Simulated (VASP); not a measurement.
A VASP calculation is set up with these files.

### POSCAR
```
TiB2
1
    1.5150000000    -2.6240570000     0.0000000000
    1.5150000000     2.6240570000     0.0000000000
    0.0000000000     0.0000000000     3.2300000000
Ti B
1 2
Cartesian
  0.0000000000   0.0000000000   0.0000000000
  0.3333330000   0.6666670000   0.5000000000
  0.6666670000   0.3333330000   0.5000000000
```

### INCAR
```
SYSTEM = TiB2
PREC = Accurate
ENCUT = 520
EDIFF = 1E-6
NELM = 100
ALGO = Normal
LREAL = .FALSE.
LASPH = .TRUE.
ISMEAR = 1
SIGMA = 0.1
GGA = PE
LMAXMIX = 4
LWAVE = .FALSE.
LCHARG = .FALSE.
ISIF = 2
```

### KPOINTS
```
Automatic mesh
0
Gamma
9 9 7
0 0 0
```

POTCAR, in this order: Ti_sv B (PBE.64 set). Program: vasp_std.

The run wrote:

File standard output:
```
 POSCAR found type information on POSCAR TiB
 POSCAR found :  2 types and       3 ions
 Reading from existing POTCAR
 Reading from existing POTCAR
 LDA part: xc-table for (Slater+PW92), standard interpolation

 -----------------------------------------------------------------------------
|                                                                             |
|           W    W    AA    RRRRR   N    N  II  N    N   GGGG   !!!           |
|           W    W   A  A   R    R  NN   N  II  NN   N  G    G  !!!           |
|           W    W  A    A  R    R  N N  N  II  N N  N  G       !!!           |
|           W WW W  AAAAAA  RRRRR   N  N N  II  N  N N  G  GGG   !            |
|           WW  WW  A    A  R   R   N   NN  II  N   NN  G    G                |
|           W    W  A    A  R    R  N    N  II  N    N   GGGG   !!!           |
|                                                                             |
|     The distance between some ions is very small. Please check the          |
|     nearest-neighbor list in the OUTCAR file.                               |
|     I HOPE YOU KNOW WHAT YOU ARE DOING!                                     |
|                                                                             |
 -----------------------------------------------------------------------------

 POSCAR, INCAR and KPOINTS ok, starting setup
 WAVECAR not read
 entering main loop
       N       E                     dE             d eps       ncg     rms          rms(c)
DAV:   1     0.356038752063E+03    0.35604E+03   -0.11341E+04  7429   0.175E+03
DAV:   2     0.157861607171E+03   -0.19818E+03   -0.18994E+03  8015   0.474E+02
DAV:   3     0.137875222880E+03   -0.19986E+02   -0.19794E+02 10763   0.147E+02
DAV:   4     0.137018071008E+03   -0.85715E+00   -0.85628E+00  8948   0.296E+01
DAV:   5     0.136989783551E+03   -0.28287E-01   -0.28286E-01 10892   0.446E+00    0.121E+02
DAV:   6     0.167195441002E+03    0.30206E+02   -0.62371E+01  9768   0.121E+02    0.403E+01
DAV:   7     0.167734707589E+03    0.53927E+00   -0.23806E+01  9699   0.638E+01    0.113E+01
DAV:   8     0.166961835065E+03   -0.77287E+00   -0.53095E+00  9280   0.275E+01    0.726E+00
DAV:   9     0.166676834274E+03   -0.28500E+00   -0.77095E-01 11870   0.833E+00    0.694E+00
DAV:  10     0.166328782582E+03   -0.34805E+00   -0.14039E+00 10279   0.110E+01    0.369E+00
DAV:  11     0.166246149709E+03   -0.82633E-01   -0.35444E-01  8112   0.540E+00    0.317E+00
DAV:  12     0.166153645159E+03   -0.92505E-01   -0.19717E+00  9982   0.120E+01    0.120E+00
DAV:  13     0.166124925562E+03   -0.28720E-01   -0.26477E-01  7494   0.509E+00    0.142E+00
DAV:  14     0.166122479199E+03   -0.24464E-02   -0.22335E-02  9999   0.133E+00    0.757E-01
DAV:  15     0.166122086319E+03   -0.39288E-03   -0.42818E-03  7660   0.666E-01    0.558E-01
DAV:  16     0.166121919389E+03   -0.16693E-03   -0.17894E-03  9811   0.389E-01    0.227E-01
DAV:  17     0.166121918227E+03   -0.11615E-05   -0.23879E-04  7664   0.157E-01    0.257E-01
DAV:  18     0.166121837835E+03   -0.80393E-04   -0.87674E-04  9591   0.270E-01    0.119E-01
DAV:  19     0.166121817713E+03   -0.20121E-04   -0.22292E-04  7854   0.132E-01    0.872E-02
DAV:  20     0.166121812272E+03   -0.54407E-05   -0.44792E-05  9667   0.425E-02    0.838E-02
DAV:  21     0.166121812714E+03    0.44192E-06   -0.15737E-04  9193   0.114E-01    0.172E-02
DAV:  22     0.166121812870E+03    0.15559E-06   -0.36522E-05  8204   0.522E-02    0.391E-03
DAV:  23     0.166121812837E+03   -0.32585E-07   -0.47245E-06  8459   0.146E-02
   1 F= 0.16612181E+03 E0= 0.16612169E+03  d E =0.358812E-03
```

**OUTCAR**
```
------------------------ aborting loop because EDIFF is reached ----------------------------------------
  FORCE on cell =-STRESS in cart. coord.  units (eV):
  Direction    XX          YY          ZZ          XY          YZ          ZX
  --------------------------------------------------------------------------------------
  Total      180.5222921    180.5971883     60.6556157    -58.2006374     60.2702941     60.4682530
  in kB    11262.1940487  11266.8665806   3784.1050373  -3630.9469886   3760.0660812   3772.4160870
  external PRESSURE =    8771.0552222 kB  Pullay stress =       0.0000000 kB
  volume of cell :       25.68
      direct lattice vectors                 reciprocal lattice vectors
     1.515000000 -2.624057000  0.000000000     0.330033003 -0.190544641  0.000000000
     1.515000000  2.624057000  0.000000000     0.330033003  0.190544641  0.000000000
     0.000000000  0.000000000  3.230000000     0.000000000  0.000000000  0.309597523
 POSITION                                       TOTAL-FORCE (eV/Angst)
 -----------------------------------------------------------------------------------
      0.00000      0.00000      0.00000      -120.566989   -120.599453   -121.874602
      1.84833     -1.95739      0.50000      -299.098605    418.752112     60.803596
      0.66667      0.33333      0.50000       419.665594   -298.152660     61.071005
 -----------------------------------------------------------------------------------
    total drift:                                0.001590      0.001421      0.000159
  FREE ENERGIE OF THE ION-ELECTRON SYSTEM (eV)
  ---------------------------------------------------
  free  energy   TOTEN  =       166.1218128373 eV

  energy  without entropy=      166.1214540258  energy(sigma->0) =      166.12169323
```
(Selected blocks of OUTCAR.)

Task: From input and log, find the fault in this run and mend it.

Result: The cause: fractional coordinates stand under the word Cartesian. The run ends without an error. Against the sound run, the energy per atom (σ→0) goes up by 63.517 eV/atom; the pressure goes up by 876.94 GPa; the largest force rises by 518.405 eV/Å. To mend it, correct POSCAR.
File POSCAR:
```
TiB2
1
    1.5150000000    -2.6240570000     0.0000000000
    1.5150000000     2.6240570000     0.0000000000
    0.0000000000     0.0000000000     3.2300000000
Ti B
1 2
Direct
  0.0000000000   0.0000000000   0.0000000000
  0.3333330000   0.6666670000   0.5000000000
  0.6666670000   0.3333330000   0.5000000000
```
The mended run (PBE GGA, plane waves, VASP's PBE PAW potentials (set 64)) converges, and its OSZICAR ends with
```
   1 F= -.24429064E+02 E0= -.24429269E+02  d E =0.614979E-03
```

The compound is TiB2 in the AlB2 type structure. The cell was not relaxed at this level, atoms are displaced from their ideal sites.
